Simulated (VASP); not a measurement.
Output of a VASP run:

File OUTCAR:
```
 ion  position               nearest neighbor table
   1  0.250  0.250  0.250-   3 1.87   3 1.87   3 1.87   3 1.87   2 2.16   2 2.16   2 2.16   2 2.16
                             2 2.16   2 2.16
   2  0.750  0.750  0.750-   3 1.87   3 1.87   3 1.87   3 1.87   1 2.16   1 2.16   1 2.16   1 2.16
                             1 2.16   1 2.16
   3  0.000  0.000  0.000-   2 1.87   2 1.87   2 1.87   1 1.87   2 1.87   1 1.87   1 1.87   1 1.87
  LATTYP: Found a face centered cubic cell.
 ALAT       =     4.3290508960
 Subroutine PRICEL returns:
 Original cell was already a primitive cell.
 Subroutine GETGRP returns: Found 48 space group operations
The static configuration has the point symmetry O_h .
The dynamic configuration has the point symmetry O_h .
 Subroutine INISYM returns: Found 48 space group operations
 Subroutine IBZKPT returns following result:
 Found     35 irreducible k-points:

 Following reciprocal coordinates:
            Coordinates               Weight
  0.000000  0.000000  0.000000      1.000000
  0.111111  0.000000  0.000000      8.000000
  0.222222  0.000000  0.000000      8.000000
  0.333333  0.000000  0.000000      8.000000
  0.444444  0.000000  0.000000      8.000000
  0.111111  0.111111  0.000000      6.000000
  0.222222  0.111111  0.000000     24.000000
  0.333333  0.111111  0.000000     24.000000
  0.444444  0.111111  0.000000     24.000000
 -0.444444  0.111111  0.000000     24.000000
 -0.333333  0.111111  0.000000     24.000000
 -0.222222  0.111111  0.000000     24.000000
 -0.111111  0.111111  0.000000     12.000000
  0.222222  0.222222  0.000000      6.000000
  0.333333  0.222222  0.000000     24.000000
  0.444444  0.222222  0.000000     24.000000
 -0.444444  0.222222  0.000000     24.000000
 -0.333333  0.222222  0.000000     24.000000
 -0.222222  0.222222  0.000000     12.000000
  0.333333  0.333333  0.000000      6.000000
  0.444444  0.333333  0.000000     24.000000
 -0.444444  0.333333  0.000000     24.000000
 -0.333333  0.333333  0.000000     12.000000
  0.444444  0.444444  0.000000      6.000000
 -0.444444  0.444444  0.000000     12.000000
  0.333333  0.222222  0.111111     24.000000
  0.444444  0.222222  0.111111     48.000000
 -0.444444  0.222222  0.111111     48.000000
  0.444444  0.333333  0.111111     24.000000
 -0.444444  0.333333  0.111111     48.000000
 -0.333333  0.333333  0.111111     48.000000
 -0.222222  0.333333  0.111111     24.000000
 -0.444444  0.444444  0.111111     24.000000
 -0.333333  0.444444  0.111111     24.000000
 -0.333333  0.444444  0.222222     24.000000
   k-points           NKPTS =     35   k-points in BZ     NKDIM =     35   number of bands    NBANDS=      8
   number of dos      NEDOS =    301   number of ions     NIONS =      3
   total plane-waves  NPLWV =  21952
   dimension x,y,z NGX =    28 NGY =   28 NGZ =   28
   dimension x,y,z NGXF=    56 NGYF=   56 NGZF=   56
   ions per type =               2   1
   PREC   = accura    normal or accurate (medium, high low for compatibility)
   ISTART =      0    job   : 0-new  1-cont  2-samecut
   ICHARG =      2    charge: 1-file 2-atom 10-const
   ISPIN  =      1    spin polarized calculation?
   LNONCOLLINEAR =      F non collinear calculations
   LSORBIT =      F    spin-orbit coupling
   INIWAV =      1    electr: 0-lowe 1-rand  2-diag
   ENCUT  =  620.0 eV  45.57 Ry    6.75 a.u.   6.21  6.21  6.21*2*pi/ulx,y,z
   NELM   =    100;   NELMIN=  2; NELMDL= -5     # of ELM steps
   EDIFF  = 0.1E-05   stopping-criterion for ELM
   LREAL  =      F    real-space projection
   NLSPLINE    = F    spline interpolate recip. space projectors
   LMAXMIX     =    2 max onsite mixed and CHGCAR
   VOSKOWN=      0    Vosko Wilk Nusair interpolation
   EDIFFG = -.2E-01   stopping-criterion for IOM
   NSW    =     40    number of steps for IOM
   NBLOCK =      1;   KBLOCK =     40    inner block; outer block
   IBRION =      2    ionic relax: 0-MD 1-quasi-New 2-CG
   NFREE  =      1    steps in history (QN), initial steepest desc. (CG)
   ISIF   =      3    stress and relaxation
...
```

File OSZICAR:
```
       N       E                     dE             d eps       ncg     rms          rms(c)
DAV:   1     0.587987758929E+01    0.58799E+01   -0.44507E+03   560   0.104E+03
DAV:   2    -0.180573220326E+02   -0.23937E+02   -0.22813E+02   832   0.141E+02
DAV:   3    -0.185599390303E+02   -0.50262E+00   -0.50262E+00   696   0.201E+01
DAV:   4    -0.185622501048E+02   -0.23111E-02   -0.23111E-02   920   0.143E+00
DAV:   5    -0.185622510211E+02   -0.91628E-06   -0.91628E-06   640   0.220E-02    0.534E+00
DAV:   6    -0.175223805553E+02    0.10399E+01   -0.41447E+00   568   0.115E+01    0.212E+00
DAV:   7    -0.174665841892E+02    0.55796E-01   -0.15677E-01   800   0.335E+00    0.125E+00
DAV:   8    -0.174573011165E+02    0.92831E-02   -0.10034E-02   584   0.155E+00    0.143E-01
DAV:   9    -0.174573417595E+02   -0.40643E-04   -0.60473E-05   928   0.772E-02    0.111E-01
DAV:  10    -0.174573835113E+02   -0.41752E-04   -0.13593E-04   616   0.103E-01    0.119E-02
DAV:  11    -0.174573798207E+02    0.36906E-05   -0.37316E-05   648   0.349E-02    0.280E-03
DAV:  12    -0.174573796772E+02    0.14355E-06   -0.11475E-06   440   0.102E-02
   1 F= -.17457380E+02 E0= -.17457380E+02  d E =-.174574E+02
```

File OUTCAR:
```
------------------------ aborting loop because EDIFF is reached ----------------------------------------
  FORCE on cell =-STRESS in cart. coord.  units (eV):
  Direction    XX          YY          ZZ          XY          YZ          ZX
  --------------------------------------------------------------------------------------
  Total        0.0188428      0.0188428      0.0188428      0.0000000      0.0000000      0.0000000
  in kB        1.4884625      1.4884625      1.4884625      0.0000000      0.0000000      0.0000000
  external PRESSURE =       1.4884625 kB  Pullay stress =       0.0000000 kB
  volume of cell :       20.28
      direct lattice vectors                 reciprocal lattice vectors
     0.000000000  2.164525448  2.164525448    -0.230997515  0.230997515  0.230997515
     2.164525448  0.000000000  2.164525448     0.230997515 -0.230997515  0.230997515
     2.164525448  2.164525448  0.000000000     0.230997515  0.230997515 -0.230997515
  FREE ENERGIE OF THE ION-ELECTRON SYSTEM (eV)
  ---------------------------------------------------
  free  energy   TOTEN  =       -17.4573796772 eV

  energy  without entropy=      -17.4573796772  energy(sigma->0) =      -17.45737968

 reached required accuracy - stopping structural energy minimisation
```
(Selected blocks of OUTCAR.)

File POSCAR:
```
Be2C
1
    0.0000000000     2.1645254480     2.1645254480
    2.1645254480     0.0000000000     2.1645254480
    2.1645254480     2.1645254480     0.0000000000
Be C
2 1
Direct
  0.2500000000   0.2500000000   0.2500000000
  0.7500000000   0.7500000000   0.7500000000
  0.0000000000   0.0000000000   0.0000000000
```

Task: Write an INCAR and KPOINTS that could have produced this output.

Result: One answer among several that fit: the input of the run itself, PBE GGA, plane waves, VASP's PBE PAW potentials (set 64).

### INCAR
```
! general
SYSTEM = Be2C
PREC   = Accurate
ENCUT  = 620
LREAL  = .FALSE.
LASPH  = .TRUE.   ! aspherical one-centre terms

! electronic loop
EDIFF  = 1E-6   ! SCF stop (eV)
NELM   = 100   ! most electronic steps
ALGO   = Normal

! smearing
ISMEAR = 0
SIGMA  = 0.05   ! width (eV)

! functional
GGA    = PE   ! PBE

! ions
IBRION = 2
NSW    = 40   ! most ionic steps
ISIF   = 3   ! ions, shape and volume
EDIFFG = -0.02   ! ionic stop

! output
LWAVE  = .FALSE.
LCHARG = .FALSE.
```

### KPOINTS
```
Automatic mesh
0
Gamma
9 9 9
0 0 0
```

POTCAR, in this order: Be C (PBE.64 set). Program: vasp_std.

The compound is Be2C in the antifluorite structure. It was relaxed first.
